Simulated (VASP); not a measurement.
Relaxed, unreconstructed slabs of CdO (rock salt). Calculation: PBE GGA, VASP's PBE PAW potentials (set 64) (plane waves; VASP 6.6.1).

Slab and bulk use different k-meshes, so the surface energy is good to a few per cent at best.

Task: Order the faces (100) [12 atoms], (110) [20 atoms] by surface energy, lowest first.

Result: (100) [12 atoms] (0.55 J/m²), (110) [20 atoms] (1.14 J/m²)

Task: And what are their work functions?

Result: (100) [12 atoms] 4.94 eV, (110) [20 atoms] 5.03 eV.

Runs of the series that failed, ran out of time, didn't relax or are held back are left out, and each face is given by its thickest slab.

The cell is a thin slab with vacuum, built from CdO (rock salt).
